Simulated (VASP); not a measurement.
## MnSb (relaxed from the NiAs type structure, space group P6_3/mmc): computed properties

Method: r2SCAN meta-GGA, VASP's PBE PAW potentials (set 64) (plane waves; VASP).

For MnSb, the space group is P6_3/mmc (194) and the cell is a = 4.140 Å, b = 4.140 Å, c = 5.752 Å, α = 90.00°, β = 90.00°, γ = 120.00°. The volume per atom comes out as 21.34 Å³/atom. The band gap (over mesh and band path) is none (metal, semimetal or under 0.01 eV), the cell moment is 7.40 μB and the density is 6.87 g/cm³.

```cif
data_Mn2Sb2
_chemical_formula_sum 'Mn2 Sb2'
_space_group_name_H-M_alt 'P 1'
_space_group_IT_number 1
_cell_length_a 4.13967
_cell_length_b 4.13967
_cell_length_c 5.75169
_cell_angle_alpha 90.000
_cell_angle_beta 90.000
_cell_angle_gamma 120.000
loop_
_space_group_symop_operation_xyz
  'x, y, z'
loop_
_atom_site_label
_atom_site_type_symbol
_atom_site_fract_x
_atom_site_fract_y
_atom_site_fract_z
_atom_site_occupancy
Mn1 Mn 0.00000 0.00000 0.00000 1
Mn2 Mn 0.00000 0.00000 0.50000 1
Sb1 Sb 0.33333 0.66667 0.25000 1
Sb2 Sb 0.66667 0.33333 0.75000 1
```
Starting moments (μB, in the order of the record's atoms Mn Mn Sb Sb): 3.8 3.8 -0.2 -0.2.

Unless said otherwise, spin-orbit coupling is left out, though it shifts the bands of the heavy elements here.

The structure was generated: MnSb was put into the NiAs type type (P6_3/mmc), which need not be its known phase. It was relaxed first, which changed the volume by -18 %. Symmetry was kept, so distortions that lower it aren't found.
